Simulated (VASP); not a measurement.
VASP runs on CdI$_{2}$ (space group P-3m1) share one base input (PBE0 hybrid, plane waves, VASP's PBE PAW potentials (set 64)) and change the settings named in each case.

File POSCAR:
```
CdI2
1
    4.1833600000     0.0000000000     0.0000000000
   -2.0916800000     3.6228960000     0.0000000000
    0.0000000000     0.0000000000    28.4084220000
Cd I
4 8
Direct
  0.0000000000   0.0000000000   0.0000000000
  0.6666670000   0.3333330000   0.7499500000
  0.3333330000   0.6666670000   0.2500500000
  0.0000000000   0.0000000000   0.5000000000
  0.0000000000   0.0000000000   0.3091700000
  0.0000000000   0.0000000000   0.6908300000
  0.6666670000   0.3333330000   0.4411000000
  0.3333330000   0.6666670000   0.5589000000
  0.3333330000   0.6666670000   0.8091300000
  0.6666670000   0.3333330000   0.1908700000
  0.6666670000   0.3333330000   0.9411000000
  0.3333330000   0.6666670000   0.0589000000
```

**KPOINTS**
```
Automatic mesh
0
Gamma
3 3 1
0 0 0
```

**INCAR**
```
LHFCALC = .TRUE.
LWAVE = .FALSE.
ISMEAR = 0   # Gaussian
LASPH = .TRUE.
ISIF = 2   # forces and stress, cell fixed
EDIFF = 1E-6   # SCF stop (eV)
SYSTEM = CdI2
LCHARG = .FALSE.
GGA = PE   # PBE
LREAL = .FALSE.
ALGO = Normal   # blocked Davidson
HFRCUT = -1
NELM = 100   # most electronic steps
SIGMA = 0.01   # width (eV)
PREC = Accurate
LMAXMIX = 4
PRECFOCK = Fast
ISYM = 3
ENCUT = 300
AEXX = 0.25
```

POTCAR, in this order: Cd I (PBE.64 set). Program: vasp_std.

```
change                                                                         E(σ→0) (eV/atom)  pressure (GPa)
-----------------------------------------------------------------------------  ----------------  --------------
base run                                                                                -2.5647            2.03
AEXX removed, HFRCUT removed, ISYM removed, LHFCALC removed, PRECFOCK removed           -1.7568             [?]
HFRCUT removed, HFSCREEN = 0.2                                                          -2.3049            3.25
KPOINTS 1×1×1 Γ-centred mesh                                                           -17.2055          -65.15
KPOINTS 2×2×1 Γ-centred mesh                                                            -3.3465          -21.98
KPOINTS 4×4×1 Γ-centred mesh                                                            -2.5630            2.65
ENCUT = 240                                                                             -2.5514           -2.02
ENCUT = 210                                                                             -2.4690          -13.59
KPOINTS 3×3×1 Γ-centred mesh shifted by (0, 0, 0.5)                                     -2.5646            2.03
```

Q: Complete the blanks.

A: 
- AEXX removed, HFRCUT removed, ISYM removed, LHFCALC removed, PRECFOCK removed, pressure (GPa): 4.17

The 1×1×1 and 2×2×1 rows are artefacts: with so few k-points in the plane, PBE0's truncated exchange (HFRCUT = -1) fails in this long, thin cell. The pressures include Pulay stress from the finite cutoff, so they aren't the material's converged pressures. Energies of different potentials or functionals have different zeros.  Unless said otherwise, spin-orbit coupling is left out, though it shifts the bands of the heavy elements here.

Left out are runs that ran out of time, are held back, or changed the cell or the kind of run, fixed moments of cells without a moment, rows past the twelfth, gaps on odd meshes, pressures of charged cells and columns that move by less than the noise.

The structure comes from a computed database's CdI2 entry; how it stands against other phases isn't given here. The cell was not relaxed at this level, its lattice was scaled by up to 2.5 %.
